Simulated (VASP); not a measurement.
# Driving VASP from ASE on YTe

Do ASE scripts that read YTe from different structure formats give one answer, and do several routes find one equilibrium volume? All runs use LDA. Left out of this account: 1 further run (self-consistent run: a reference on another mesh). The start is a cell from a database of measured crystal structures.

Method: LDA; plane waves and PAW (Y_sv, Te), in VASP 6.6.1.

## (1) Starting point

Symmetry: Fm-3m, No. 225, cubic system. The conventional cell has a = 6.114 Å, b = 6.114 Å, c = 6.114 Å, α = 90.00°, β = 90.00°, γ = 90.00°. Nearest to Y lie 6 Te at 3.06 Å. Te has 6 Y at 3.06 Å nearest. Farther neighbours and most contacts between anions are not listed.

As a file:

```xyz
2
Lattice="0.0000 3.0570 3.0570 3.0570 0.0000 3.0570 3.0570 3.0570 0.0000" Properties=species:S:1:pos:R:3 pbc="T T T"
Y     0.0000    0.0000    0.0000
Te    3.0570    3.0570    3.0570
```

## (2) A single point (LDA, through ASE)

A single point through ASE, with the structure typed into the script.

The input, run.py:

```python
import numpy as np
from ase.calculators.vasp import Vasp
from ase import Atoms
from ase.dft.bandgap import bandgap

atoms = Atoms(['Y', 'Te'],
              cell=[[0.0, 3.057, 3.057], [3.057, 0.0, 3.057], [3.057, 3.057, 0.0]],
              scaled_positions=[[0.0, 0.0, 0.0], [0.5, 0.5, 0.5]],
              pbc=True)

calc = Vasp(
    xc='lda',
    pp='LDA',
    prec='Accurate',
    encut=400,
    ediff=1e-06,
    nelm=100,
    ismear=-1,
    sigma=0.05,
    lreal=False,
    algo='Normal',
    nbands=14,
    lasph=True,
    lorbit=11,
    lwave=False,
    lcharg=False,
    kpar=2,
    isif=2,
    pp_version='64',
    setups={'Y': '_sv', 'Te': ''},
    kpts=(11, 11, 11),
    gamma=True,
    txt='vasp.out',
)
atoms.calc = calc

print("energy (eV):", round(atoms.get_potential_energy(), 6))
print("Fermi level (eV):", round(calc.get_fermi_level(), 4))
print("forces (eV/A):")
print(np.round(atoms.get_forces(), 4))
print("stress (GPa, Voigt, tension positive):", np.round(atoms.get_stress() * 160.21766, 3))
gap, p1, p2 = bandgap(calc, direct=False)
print("gap on the mesh (eV):", round(gap, 4))
```

The projector-augmented-wave data sets are Y_sv and Te (LDA family, release 64).

Started as:

```sh
> export ASE_VASP_COMMAND="mpirun -np 2 vasp_std"
> python run.py
```

Log:

```text
energy (eV): -13.563049
Fermi level (eV): 6.7617
forces (eV/A):
[[ 0. -0.  0.]
 [-0.  0. -0.]]
stress (GPa, Voigt, tension positive): [ 2.746  2.746  2.746 -0.     0.    -0.   ]
gap on the mesh (eV): 0.0
```

It took 16 s on 2 MPI ranks of AMD EPYC 7R43, shared host; peak memory 0.26 GiB.

Lines that name or quote the potential files are left out of all logs, and their timing lines are given in words.

The INCAR that ASE wrote:

```
ENCUT = 400.000000
SIGMA = 0.050000
EDIFF = 1.00e-06
ALGO = Normal
PREC = Accurate
ISIF = 2
ISMEAR = -1
KPAR = 2
LORBIT = 11
NBANDS = 14
NELM = 100
LASPH = .TRUE.
LCHARG = .FALSE.
LWAVE = .FALSE.
LREAL = .FALSE.
```

ASE turned this into the KPOINTS:

```
KPOINTS created by Atomic Simulation Environment
0
Gamma
11 11 11
0 0 0
```

VASP's own log, vasp.out:

```text
[banner, memory and clock lines left out]
running    2 mpi-ranks, on    1 nodes
 distrk:  each k-point on    1 cores,    2 groups
 distr:  one band on    1 cores,    1 groups

 POSCAR found type information on POSCAR Y Te
 POSCAR found :  2 types and       2 ions
 LDA part: xc-table for (Slater(with rela. corr.)+CA(PZ))
 , standard interpolation
 POSCAR, INCAR and KPOINTS ok, starting setup
 FFT: planning ... GRIDC
 FFT: planning ... GRID_SOFT
 FFT: planning ... GRID
 WAVECAR not read
 entering main loop
       N       E                     dE             d eps       ncg     rms          rms(c)
DAV:   1     0.495742051192E+02    0.49574E+02   -0.65270E+03  1568   0.867E+02
DAV:   2    -0.112091163813E+02   -0.60783E+02   -0.58438E+02  2078   0.188E+02
DAV:   3    -0.139973572501E+02   -0.27882E+01   -0.27654E+01  2272   0.319E+01
DAV:   4    -0.140934708810E+02   -0.96114E-01   -0.96066E-01  1970   0.610E+00
DAV:   5    -0.140948458065E+02   -0.13749E-02   -0.13749E-02  2218   0.651E-01    0.227E+01
DAV:   6    -0.136368946162E+02    0.45795E+00   -0.77949E-01  1816   0.489E+00    0.162E+01
DAV:   7    -0.135872246971E+02    0.49670E-01   -0.54491E-01  2190   0.410E+00    0.302E+00
DAV:   8    -0.135689385696E+02    0.18286E-01   -0.14154E-01  1742   0.227E+00    0.309E-01
DAV:   9    -0.135682605392E+02    0.67803E-03   -0.73278E-03  1736   0.587E-01    0.155E-01
DAV:  10    -0.135683067004E+02   -0.46161E-04   -0.34193E-04  2132   0.132E-01    0.154E-01
DAV:  11    -0.135682964368E+02    0.10264E-04   -0.11214E-04  1952   0.776E-02    0.643E-02
DAV:  12    -0.135682957606E+02    0.67620E-06   -0.99484E-06  1640   0.282E-02
   1 F= -.13568296E+02 E0= -.13563049E+02  d E =-.104926E-01
```

From OUTCAR (step 2):

```text
ion  position               nearest neighbor table
   1  0.000  0.000  0.000-   2 3.06   2 3.06   2 3.06   2 3.06   2 3.06   2 3.06
   2  0.500  0.500  0.500-   1 3.06   1 3.06   1 3.06   1 3.06   1 3.06   1 3.06

  LATTYP: Found a face centered cubic cell.
 ALAT       =     6.1140000000

 Subroutine GETGRP returns: Found 48 space group operations
 (whereof 48 operations were pure point group operations)

The static configuration has the point symmetry O_h .

 Found     56 irreducible k-points:

   k-points           NKPTS =     56   k-points in BZ     NKDIM =     56   number of bands    NBANDS=     14

   dimension x,y,z NGX =    28 NGY =   28 NGZ =   28
   dimension x,y,z NGXF=    56 NGYF=   56 NGZF=   56

   ENCUT  =  400.0 eV  29.40 Ry    5.42 a.u.   7.05  7.05  7.05*2*pi/ulx,y,z

   NELECT =      17.0000    total number of electrons

 k-points in reciprocal lattice and weights: KPOINTS created by Atomic Simulation Env
   0.00000000  0.00000000  0.00000000       0.001
   0.09090909  0.00000000  0.00000000       0.006
   0.18181818  0.00000000  0.00000000       0.006
   0.27272727  0.00000000  0.00000000       0.006
   0.36363636  0.00000000  0.00000000       0.006
   0.45454545  0.00000000  0.00000000       0.006
   0.09090909  0.09090909  0.00000000       0.005
   0.18181818  0.09090909  0.00000000       0.018
   0.27272727  0.09090909  0.00000000       0.018
[...]
-0.36363636  0.45454545  0.18181818       0.018
  -0.27272727  0.45454545  0.18181818       0.018

 average (electrostatic) potential at core
       1 -34.9134       2 -89.3686

 E-fermi :   6.7617

 k-point     1 :       0.0000    0.0000    0.0000
  band No.  band energies     occupation
    ...
      7       4.5912      2.00000
      8       4.5912      2.00000
      9       6.4979      1.98982
     10       6.4979      1.98982
     11       6.4979      1.98982
     12       7.0968      0.00245
     13       7.0968      0.00245
     14       8.1406      0.00000

 k-point     2 :       0.0909    0.0000    0.0000
  band No.  band energies     occupation
    ...
      7       4.2871      2.00000
      8       4.2871      2.00000
      9       6.6368      1.84780
     10       6.6368      1.84780
     11       6.6560      1.78425
     12       7.5016      0.00000
     13       7.5016      0.00000
     14       8.6690      0.00000

 k-point     3 :       0.1818    0.0000    0.0000
  band No.  band energies     occupation
    ...
      4     -16.8934      2.00000
      5      -6.1698      2.00000
      6       2.8764      2.00000
      7       3.7277      2.00000
      8       3.7277      2.00000
      9       6.8201      0.47442
     10       6.9514      0.04397
     11       6.9514      0.04397
     12       8.4455      0.00000
     13       8.4455      0.00000
    ...

  Total       -0.9793012     -0.9793012     -0.9793012     -0.0000000      0.0000000     -0.0000000
  in kB      -27.4606345    -27.4606345    -27.4606345     -0.0000000      0.0000000     -0.0000000
  external PRESSURE =     -27.4606345 kB  Pullay stress =       0.0000000 kB

  energy-cutoff  :      400.00
  volume of cell :       57.14
      direct lattice vectors                 reciprocal lattice vectors
     0.000000000  3.057000000  3.057000000    -0.163559045  0.163559045  0.163559045
     3.057000000  0.000000000  3.057000000     0.163559045 -0.163559045  0.163559045
     3.057000000  3.057000000  0.000000000     0.163559045  0.163559045 -0.163559045

 POSITION                                       TOTAL-FORCE (eV/Angst)
 -----------------------------------------------------------------------------------
      0.00000      0.00000      0.00000         0.000000     -0.000000      0.000000
      3.05700      3.05700      3.05700        -0.000000      0.000000     -0.000000
 -----------------------------------------------------------------------------------
    total drift:                                0.000000      0.000000      0.000000

  FREE ENERGIE OF THE ION-ELECTRON SYSTEM (eV)
  ---------------------------------------------------
  free  energy   TOTEN  =       -13.5682957606 eV

  energy  without entropy=      -13.5578031845  energy(sigma->0) =      -13.56304947

 total charge
# of ion       s       p       d       f       tot
--------------------------------------------------
    1        2.153   6.258   1.075   0.036   9.522
    2        1.339   2.150   0.047   0.000   3.536
--------------------------------------------------
tot          3.492   8.408   1.122   0.036  13.059

[... 3 further parts left out ...]
```

This run has no spin polarisation. Its electron count is odd, so without a moment it is a metal by construction. At this level the cell is under a tension of 2.7 GPa, so at these settings it is away from equilibrium.

This step gave:

```
electronic steps        : 12
electrons               : 17
bands                   : 14
irreducible k points    : 56
symmetry operations     : 48
free energy (TOTEN)     : -13.57 eV
energy at zero smearing : -13.56 eV
Fermi energy            : 6.762 eV
pressure                : -2.746 GPa
metallic                : yes
```

The pressure is -2.75 GPa and the largest force 0.000 eV/Å, so the cell is not at a minimum at these settings.

(Part 1 of 4 ends here.)

[Lines on the potential files, build, host, timing and source positions are cut from VASP's logs without a mark.]

[Logs are printed without paths, hosts, clocks, repeated set-up lines and the standing remarks that a program may print on its own settings, such as how far it seeks lower states.]

[Hosts, paths, dates, database ids (printed as entryN), source tags and the programs' standing remarks are cut or masked in the printed files.]

[A measured line is paired with the nearest computed mode of its activity, which favours agreement.]

[In band tables of VASP the shares of atoms and orbitals are scaled to a sum of 1 inside the atoms' spheres.]
